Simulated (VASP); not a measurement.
All values below come from r2SCAN meta-GGA, VASP's PBE PAW potentials (set 64) (plane waves; VASP).

Input for VASP

### KPOINTS
```
Automatic mesh
0
gamma
 8 8 8
```

### INCAR
```
ALGO=Normal
EDIFF=1E-7
ENCUT=480
ISIF=2
ISMEAR=0
LASPH=.TRUE.
LCHARG=.FALSE.
LMAXMIX=4
LMIXTAU=.TRUE.
LREAL=.FALSE.
LWAVE=.FALSE.
METAGGA=R2SCAN
NELM=100
PREC=Accurate
SIGMA=0.05
SYSTEM=PbS
```

**POSCAR**
```
PbS
1
   -0.0000000000     2.9861293047     2.9861293047
    2.9861293047    -0.0000000000     2.9861293047
    2.9861293047     2.9861293047     0.0000000000
Pb S
1 1
Direct
  0.0000000000   0.0000000000   0.0000000000
  0.5334881681   0.4665118319   0.4665118319
```

POTCAR, in this order: Pb_d S (PBE.64 set). Program: vasp_std.

The resulting files:

**OSZICAR**
```
       N       E                     dE             d eps       ncg     rms          rms(c)
DAV:   1     0.100189101031E+03    0.10019E+03   -0.96531E+03  1652   0.144E+03
DAV:   2    -0.575256205597E+02   -0.15771E+03   -0.15372E+03  1754   0.356E+02
DAV:   3    -0.703617740718E+02   -0.12836E+02   -0.12611E+02  2206   0.107E+02
DAV:   4    -0.706794915862E+02   -0.31772E+00   -0.31756E+00  1768   0.199E+01
DAV:   5    -0.706925588621E+02   -0.13067E-01   -0.13067E-01  2426   0.396E+00    0.468E+00
DAV:   6    -0.654401549612E+02    0.52524E+01   -0.29070E+00  2006   0.332E+01    0.402E+00
DAV:   7    -0.654873676753E+02   -0.47213E-01   -0.72784E-01  1700   0.115E+01    0.220E+00
DAV:   8    -0.654877719615E+02   -0.40429E-03   -0.67092E-01  1664   0.724E+00    0.825E-01
DAV:   9    -0.655999471257E+02   -0.11218E+00   -0.22451E-01  1652   0.432E+00    0.649E-01
DAV:  10    -0.655982641496E+02    0.16830E-02   -0.37348E-02  1862   0.218E+00    0.401E-01
DAV:  11    -0.656007968382E+02   -0.25327E-02   -0.15464E-02  1700   0.117E+00    0.897E-02
DAV:  12    -0.656019240199E+02   -0.11272E-02   -0.50921E-03  1712   0.809E-01    0.144E-01
DAV:  13    -0.656020582980E+02   -0.13428E-03   -0.60493E-04  1808   0.230E-01    0.909E-02
DAV:  14    -0.656028055582E+02   -0.74726E-03   -0.55228E-04  1730   0.271E-01    0.293E-02
DAV:  15    -0.656028222004E+02   -0.16642E-04   -0.27435E-04  1850   0.203E-01    0.136E-02
DAV:  16    -0.656028713573E+02   -0.49157E-04   -0.41174E-05  1712   0.587E-02    0.520E-03
DAV:  17    -0.656028791694E+02   -0.78121E-05   -0.84609E-06  1910   0.295E-02    0.242E-03
DAV:  18    -0.656028776396E+02    0.15298E-05   -0.46883E-07  2012   0.768E-03    0.796E-04
DAV:  19    -0.656028786330E+02   -0.99335E-06   -0.62846E-07  1712   0.741E-03    0.616E-04
DAV:  20    -0.656028783569E+02    0.27607E-06   -0.62379E-08  1024   0.257E-03    0.565E-04
DAV:  21    -0.656028784106E+02   -0.53662E-07   -0.17036E-08   886   0.228E-03
   1 F= -.65602878E+02 E0= -.65602878E+02  d E =-.709052E-15
```

**OUTCAR**
```
------------------------ aborting loop because EDIFF is reached ----------------------------------------
  FORCE on cell =-STRESS in cart. coord.  units (eV):
  Direction    XX          YY          ZZ          XY          YZ          ZX
  --------------------------------------------------------------------------------------
  Total        0.5417648      0.0574208      0.0574208     -0.0000000      0.0000000     -0.0000000
  in kB       16.2991705      1.7275233      1.7275233     -0.0000000      0.0000000     -0.0000000
  external PRESSURE =       6.5847390 kB  Pullay stress =       0.0000000 kB
  volume of cell :       53.25
      direct lattice vectors                 reciprocal lattice vectors
     0.000000000  2.986129305  2.986129305    -0.167440840  0.167440840  0.167440840
     2.986129305  0.000000000  2.986129305     0.167440840 -0.167440840  0.167440840
     2.986129305  2.986129305  0.000000000     0.167440840  0.167440840 -0.167440840
 POSITION                                       TOTAL-FORCE (eV/Angst)
 -----------------------------------------------------------------------------------
      0.00000      0.00000      0.00000        -0.144021      0.000000      0.000000
      2.78613      2.98613      2.98613         0.144021      0.000000      0.000000
 -----------------------------------------------------------------------------------
    total drift:                               -0.000076      0.000000      0.000000
  FREE ENERGIE OF THE ION-ELECTRON SYSTEM (eV)
  ---------------------------------------------------
  free  energy   TOTEN  =       -65.6028784106 eV

  energy  without entropy=      -65.6028784106  energy(sigma->0) =      -65.60287841
```
(Selected blocks of OUTCAR.)

The compound is PbS in the rock salt structure. This cell was strained or had an atom moved on purpose.
